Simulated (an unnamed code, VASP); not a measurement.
# HfS2: VASP beside the unnamed code

One calculation is typed for both programs; each brings its own data sets. How far apart do they land? The structure shown is the end of the unnamed-code relaxation below.

Method: plane waves, with VASP 6.6.1 beside it; PBEsol, in the unnamed code.

## 1. The structure

The cell holds 12 atoms: 4 Hf and 8 S. Its edges and angles: a = 7.194 Å, b = 7.194 Å, c = 17.898 Å, α = 90.0°, β = 90.0°, γ = 120.0°. Vacuum lies along c.

## 2. The unnamed code: relaxation, PBEsol

The unnamed code runs on its PAW soft_1 files.

This run makes the geometry at which the two programs are then compared.

File input.yaml:

```yaml
crystal:
  lattice:
    - [7.243, 0.0, 0.0]
    - [-3.6215, 6.272622, 0.0]
    - [0.0, 0.0, 17.89845]
  atoms:
    - { symbol: Hf, position: [0.0, 0.0, 0.5] }
    - { symbol: Hf, position: [0.0, 0.5, 0.5] }
    - { symbol: Hf, position: [0.5, 0.0, 0.5] }
    - { symbol: Hf, position: [0.5, 0.5, 0.5] }
    - { symbol: S, position: [0.33333333, 0.16666667, 0.4190307] }
    - { symbol: S, position: [0.16666667, 0.33333333, 0.5809693] }
    - { symbol: S, position: [0.33333333, 0.66666667, 0.4190307] }
    - { symbol: S, position: [0.16666667, 0.83333333, 0.5809693] }
    - { symbol: S, position: [0.83333333, 0.16666667, 0.4190307] }
    - { symbol: S, position: [0.66666667, 0.33333333, 0.5809693] }
    - { symbol: S, position: [0.83333333, 0.66666667, 0.4190307] }
    - { symbol: S, position: [0.66666667, 0.83333333, 0.5809693] }
kpoints:
  mp_grid: { grid: [5, 5, 2] }
scf:
  occupations: { method: fermi_dirac, width: 0.02 }
hamiltonian:
  xc: pbesol
  pseudopotentials: { kind: paw, paw: { folder: soft_1 }, xc_functional: pbe }
basis:
  ecutwfc: 600
output:
  forces: true
  stress: true
relax:
  f_tol: 0.005
  max_steps: 70
  cell: { stress_tol: 0.02, p_target: 0, fix: [c, alpha, beta, gamma] }
```

The run is started by

```console
$ dft run input.yaml --threads 4 --pin off --max-ram 10240MiB --backend cpu --events-out ev --progress --plain --runs-dir out
```

Numbers of over 12 decimals in the logs are rounded to 6 here.

The program printed:

```text
Warning: crystal.symmetry: narrowed to the stabiliser of the fixed cell quantities (relax.cell.fix) — unitary ops 48 → 16. The narrowing is safe, since a smaller group never makes results wrong: the run goes on under it, on as many k-points as the starting group would need, or more. Excluded: 32 operations that would move a fixed cell quantity at a test strain (relax.cell.fix fixes c, alpha, beta, gamma). The cell can leave their symmetry as it relaxes.
Engine: dft, aarch64-unknown-linux-gnu
Pseudopotentials: kind: paw
Pseudopotential: Hf, paw, valence charge 26, recommended cutoff 420 eV (normal), soft_1/Hf.paw
Pseudopotential: S, paw, valence charge 6, recommended cutoff 420 eV (normal), soft_1/S.paw
Functional definition: PBEsol
  exchange = pbesol_x
  correlation = pbesol_c
Crystal: 12 atoms, lattice volume = 813.173 Å³
Basis set: ecut = 600 eV, 27173 PW (Γ), exchange–correlation on 120×120×288 points (8 copies of the dense FFT grid, shifted against one another)
Bands: 92, of which v1, the nominal top of the filled ones, is band 76 counted from 1 (75 counted from 0)
Symmetry: 16 space group operations
k-points: 18 of 50
Non-local potential: Hf, projectors of the file, l = 0: 3, l = 1: 2, l = 2: 2, l = 3: 3
Non-local potential: S, projectors of the file, l = 0: 2, l = 1: 2, l = 2: 1
PAW form: soft (Blöchl's): semilocal exchange-correlation on the pseudo side does not see the compensation charge
PAW frozen core: Hf, regenerated for the run's functional, and the local potential with it (the file was generated under x = pbe(κ = 0.804, μ = 0.219515), c = pbe(β = 0.066725))
PAW frozen core: S, regenerated for the run's functional, and the local potential with it (the file was generated under x = pbe(κ = 0.804, μ = 0.219515), c = pbe(β = 0.066725))
PAW one-centre angular grid: Hf, 590 points (default); XC on 64 Gauss nodes
PAW one-centre angular grid: S, 110 points (default); XC on 64 Gauss nodes
Initial density: superposition of atomic densities (neutral atoms: chi_scale 0, normalization atom)
Initial wavefunctions: pseudopotential atomic-orbital guess
Functional: x = pbesol(κ = 0.804, μ = 0.123457), c = pbesol(β = 0.046)
SCF iter   1: F=—  HF=-69496.587181 eV  |F-HF|=—  |Δ(HF+E_count)|=         —  Δρ=2.91e-2  dr2=1.07e1  ethr=3.10e-3  ⟨swp⟩=7.7  Hψ=7306  notcnv=0  defer=33
preconditioner: auto → Resta (q_TF=auto, 2.063 Å⁻¹)  ε∞=2.6  [insulator: Δε(μ)=2.048 eV  Ē_g=11.448 eV  σ=0.020 eV  W_gap=1.00  n_scr=136 (ndim 8)  ℏωp=14.3 eV  f_vac=0.647  D(μ)=0.00/eV (n_scr^D=0)  ε∞_Penn≈2.6  vacuum switching on, ρ_ref=9.5e-3 e/Å³]
SCF iter   2: F=—  HF=-69493.493579 eV  |F-HF|=—  |Δ(HF+E_count)|=    3.09e0  Δρ=1.13e-2  dr2=1.18e0  ethr=3.10e-3  ⟨swp⟩=3.2  Hψ=3262  notcnv=0  defer=188
SCF iter   3: F=—  HF=-69493.264087 eV  |F-HF|=—  |Δ(HF+E_count)|=   2.29e-1  Δρ=5.61e-3  dr2=2.18e-1  ethr=7.77e-4  ⟨swp⟩=2.9  Hψ=2648  notcnv=0  defer=188
SCF iter   4: F=—  HF=-69493.241610 eV  |F-HF|=—  |Δ(HF+E_count)|=   2.25e-2  Δρ=2.41e-3  dr2=3.00e-2  ethr=1.43e-4  ⟨swp⟩=3.0  Hψ=2940  notcnv=0  defer=188
SCF iter   5: F=—  HF=-69493.244899 eV  |F-HF|=—  |Δ(HF+E_count)|=   3.29e-3  Δρ=3.61e-4  dr2=1.30e-3  ethr=1.98e-5  ⟨swp⟩=2.0  Hψ=2640  notcnv=0  defer=188
SCF iter   6: F=—  HF=-69493.243743 eV  |F-HF|=—  |Δ(HF+E_count)|=   1.16e-3  Δρ=1.52e-4  dr2=2.09e-4  ethr=8.57e-7  ⟨swp⟩=3.0  Hψ=3095  notcnv=0  defer=188
SCF iter   7: F=—  HF=-69493.243869 eV  |F-HF|=—  |Δ(HF+E_count)|=   1.27e-4  Δρ=4.71e-5  dr2=2.90e-5  ethr=1.37e-7  ⟨swp⟩=2.0  Hψ=2548  notcnv=0  defer=188
SCF iter   8: F=—  HF=-69493.244201 eV  |F-HF|=—  |Δ(HF+E_count)|=   3.32e-4  Δρ=8.09e-6  dr2=7.89e-7  ethr=1.91e-8  ⟨swp⟩=2.0  Hψ=2928  notcnv=0  defer=188
SCF iter   9: F=-69493.244201 eV  HF=-69493.244201 eV  |F-HF|=1.88e-8  |Δ(HF+E_count)|=   5.01e-7  Δρ=1.63e-6  dr2=2.19e-8  ethr=6.58e-11  ⟨swp⟩=6.0  Hψ=6941  notcnv=0
SCF 1 converged in 9 iterations: F = -69493.244201 eV  dr2 = 2.19e-8
  greatest PAW one-centre occupation: 0.998 electrons in one spin orbital (limit 2), on the Hf atom at site 3 (counted from 0), in its partial waves of l = 0
relax step   1: F+E_penalty+E_count = -69493.24420141 eV  Δ(F+E_penalty+E_count) = +0.000e0 eV  max|allowed force component| = 1.754e-1 eV/Å  Δτ_max = 0.0000 Å  P = -0.528 GPa  Ω = 813.173 Å³  fix = [c, alpha, beta, gamma]  reactions: c -0.401 GPa; alpha +0.000, beta -0.000, gamma +0.000 GPa/rad  (9 SCF iters, dr2 threshold 1.00e-7 eV, accepted)
[...]
relax step   3: F+E_penalty+E_count = -69493.26691043 eV  Δ(F+E_penalty+E_count) = -7.248e-3 eV  max|allowed force component| = 2.327e-2 eV/Å  Δτ_max = 0.0091 Å  P = -0.013 GPa  Ω = 801.089 Å³  energy of the carried Pulay correction = +8.113e-5 eV  fix = [c, alpha, beta, gamma]  reactions: c -0.054 GPa; alpha -0.000, beta +0.000, gamma -0.000 GPa/rad  (5 SCF iters, dr2 threshold 1.07e-6 eV, accepted)
[...]
relax step   4: F+E_penalty+E_count = -69493.26721451 eV  Δ(F+E_penalty+E_count) = -3.041e-4 eV  max|allowed force component| = 1.265e-3 eV/Å  Δτ_max = 0.0032 Å  P = +0.000 GPa  Ω = 802.293 Å³  energy of the carried Pulay correction = +7.299e-5 eV  fix = [c, alpha, beta, gamma]  reactions: c +0.003 GPa; alpha -0.000, beta +0.000, gamma -0.000 GPa/rad  (6 SCF iters, dr2 threshold 3.38e-8 eV, accepted)
[...]
relax step   5: F+E_penalty+E_count = -69493.26713904 eV  Δ(F+E_penalty+E_count) = +7.547e-5 eV  max|allowed force component| = 1.268e-3 eV/Å  Δτ_max = 0.0000 Å  P = +0.000 GPa  Ω = 802.293 Å³  fix = [c, alpha, beta, gamma]  reactions: c +0.003 GPa; alpha -0.000, beta +0.000, gamma -0.000 GPa/rad  stress off target by 9.83e-4 GPa on what of the cell is left free  SCF on the basis re-selected at this cell (its energy is not comparable with the rows above)  (7 SCF iters)
basis re-selected at this cell: Δ(F+E_penalty+E_count) = +7.547e-5 eV, ΔP = -0.000 GPa vs the last step (what re-selecting the basis moved, of the pressure what is left beyond the Pulay correction that the steps carried, after the strain that the cell walked since its last selection, with what the two solves' SCF thresholds leave and, on support functions, any second-order correction that the steps lacked; it is no m [...]
SCF converged after 7 iterations
Free energy (F): -69493.267139 eV
Harris-Foulkes:  -69493.267139 eV  (|F-HF|=7.28e-11)
Internal energy: -69493.267139 eV  (E = F + TS)
E sigma→0 (E₀):  -69493.267139 eV
Fermi energy:    -0.875721 eV
--- Per-component energies (eV) ---
  E_band       = -2410.727186
  E_kinetic    = 2467.440154
  E_local      = -122767.746372  (includes V_loc(G=0)·N_el)
  E_nonlocal   = 550.323932
  E_hartree    = 59672.908896
  E_xc         = -1759.963709
  E_vxc        = -1675.557118  (∫ρ·V_xc dr)
  E_paw        = -35047.063736  (= ΣΔE_a)
  E_vpaw       = -331.006201  (= ΣTr[D̂ρ^β])
  E_aug_tail   = 0.000079  (compensation charges beyond the density's cutoff)
  E_ewald      = 27385.333798
  E_core_change = 5.499820  (= ΣΔE_core)
  E_smearing   = -0.000000  (= −TS)
  E_closure    = -0.000000  (closes the sum)
  Σ components = -69493.267139   (vs F -69493.267139, Δ=0.00e0)
--- Forces (eV/Å), atoms counted from 1 ---
  atom   1  Hf    -0.00000000    -0.00000000     0.00000000
  atom   2  Hf    -0.00000000     0.00000000     0.00000000
  atom   3  Hf    -0.00000000    -0.00000000    -0.00000000
  atom   4  Hf     0.00000000     0.00000000    -0.00000000
  atom   5  S      0.00000003    -0.00000002    -0.00126766
  atom   6  S     -0.00000003     0.00000002     0.00126766
  atom   7  S      0.00000003    -0.00000002    -0.00126766
  atom   8  S     -0.00000003     0.00000002     0.00126766
  atom   9  S      0.00000003    -0.00000002    -0.00126766
  atom  10  S     -0.00000003     0.00000002     0.00126766
  atom  11  S      0.00000003    -0.00000002    -0.00126766
  atom  12  S     -0.00000003     0.00000002     0.00126766
  max |Σ_I F_I| component: 1.73e-17 eV/Å
--- Stress (GPa, compression-positive) ---
       -0.000983       0.000000      -0.000000
        0.000000      -0.000983       0.000000
       -0.000000       0.000000       0.002928
  P = ⅓ Tr σ = 0.0003 GPa (0.003 kbar)
--- Relaxed structure (4 steps of the walk, 4 accepted, 1 SCFs on fresh bases) ---
  F+E_penalty+E_count = -69493.26713904 eV   max|allowed force component| = 1.268e-3 eV/Å   (the final SCF, on the basis selected at the relaxed cell)
  cell:  # Å, volume = 802.2934 Å³
    - [7.194383, 3.4323573229784872e-18, 0]
    - [-3.597192, 6.230519, 0]
    - [0, 0, 17.89845]
  atoms:
    - { symbol: Hf, position: [0, 0, 0.500000] }
    - { symbol: Hf, position: [2.7755575615628914e-17, 0.5, 0.500000] }
    - { symbol: Hf, position: [0.500000, 0, 0.500000] }
    - { symbol: Hf, position: [0.5, 0.5, 0.500000] }
    - { symbol: S, position: [0.333333, 0.166667, 0.419237] }
    - { symbol: S, position: [0.166667, 0.333333, 0.580763] }
    - { symbol: S, position: [0.333333, 0.666667, 0.419237] }
    - { symbol: S, position: [0.166667, 0.833333, 0.580763] }
    - { symbol: S, position: [0.833333, 0.166667, 0.419237] }
    - { symbol: S, position: [0.666667, 0.333333, 0.580763] }
    - { symbol: S, position: [0.833333, 0.666667, 0.419237] }
    - { symbol: S, position: [0.666667, 0.833333, 0.580763] }
```

Together with a second run for the bands and any earlier pass of the relaxation (not shown), it took 2.9 min on 4 threads of Arm Neoverse V1, shared host.

In the SCF lines HF is the Harris–Foulkes energy and dr2 the Hartree energy of the density residual, in eV; the loop may stop once dr2 is under the threshold and the program's other checks hold. Hψ counts applications of the Hamiltonian.

(Continued in part 2 of 2.)

[Lines on the potential files, build, host, timing and source positions are cut from VASP's logs without a mark.]

[Logs are printed without paths, hosts, clocks, repeated set-up lines and the standing remarks that a program may print on its own settings, such as how far it seeks lower states.]

[Hosts, paths, dates, database ids (printed as entryN), source tags and the programs' standing remarks are cut or masked in the printed files.]

[VASP runs that did not converge can be left out without a line of their own.]
